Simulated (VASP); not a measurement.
Here is the system:

```
Mg16Cl
1.0
    6.42059     0.00000     0.00000
    3.21030     5.56040     0.00000
    0.00000     0.00000    21.41077
Mg Cl
16 1
Direct
  0.83333   0.33333   0.32088
  0.33333   0.33333   0.32088
  0.83333   0.83333   0.32088
  0.33333   0.83333   0.32088
  0.00000   0.00000   0.44029
  0.50000   0.00000   0.44029
  0.00000   0.50000   0.44029
  0.50000   0.50000   0.44029
  0.83333   0.33333   0.55971
  0.33333   0.33333   0.55971
  0.83333   0.83333   0.55971
  0.33333   0.83333   0.55971
  0.00000   0.00000   0.67912
  0.50000   0.00000   0.67912
  0.00000   0.50000   0.67912
  0.50000   0.50000   0.67912
  0.25000   0.00000   0.76266
```

The numbers are results of PBE GGA, VASP's PBE PAW potentials (set 64) (plane waves; VASP), not measurements. Numerical set-up: PREC = Normal, EDIFF = 1E-5, 400 eV cut-off, 5×5×1 Γ-centred mesh, first-order Methfessel-Paxton smearing of 0.10 eV, potentials Mg Cl.

**Question.** The ions are relaxed. Which structure does the run end with?

**Answer.** 
```
Mg16Cl
1.0
    6.42059     0.00000     0.00000
    3.21030     5.56040     0.00000
    0.00000     0.00000    21.41077
Mg Cl
16 1
Direct
  0.83601   0.33210   0.31320
  0.33189   0.33210   0.31320
  0.83367   0.83265   0.31396
  0.33227   0.83546   0.31244
  0.00212   0.99927   0.43771
  0.49861   0.99927   0.43771
  0.99985   0.50030   0.43774
  0.50049   0.49901   0.43761
  0.83515   0.33180   0.56174
  0.33304   0.33180   0.56174
  0.83106   0.83788   0.56028
  0.33404   0.83192   0.56368
  0.99055   0.00000   0.68743
  0.50945   0.00000   0.68743
  0.99554   0.50892   0.68198
  0.50511   0.48978   0.68229
  0.24780   0.00440   0.77253
```

**Question.** How much energy does the relaxation gain?

**Answer.** The energy (σ→0) changes by -8.9 meV/atom, in 12 ionic steps.

| step | E(σ→0) (eV) | max force (eV/Å) | pressure (GPa) | volume (Å³) |
|---|---|---|---|---|
| 1 | -25.8422 | 0.532 | -0.20 | 764.39 |
| 2 | -25.8803 | 0.285 | -0.28 | 764.39 |
| 3 | -25.9046 | 0.284 | -0.38 | 764.39 |
| 4 | -25.9225 | 0.242 | -0.40 | 764.39 |
| 5 | -25.9535 | 0.132 | -0.47 | 764.39 |
| 6 | -25.9447 | 0.315 | -0.57 | 764.39 |
| 7 | -25.9608 | 0.166 | -0.52 | 764.39 |
| 8 | -25.9742 | 0.163 | -0.56 | 764.39 |
| 9 | -25.9865 | 0.153 | -0.66 | 764.39 |
| 10 | -25.9907 | 0.082 | -0.73 | 764.39 |
| 11 | -25.9907 | 0.091 | -0.73 | 764.39 |
| 12 | -25.9930 | 0.026 | -0.76 | 764.39 |

The cell is a thin slab with vacuum, built from Mg (hcp): (001) face, Cl adsorbed at a bridge site. The Cl starts there and stays close to it; such a symmetric site can be a saddle point between hollow sites, so this needn't be the most stable adsorption geometry.
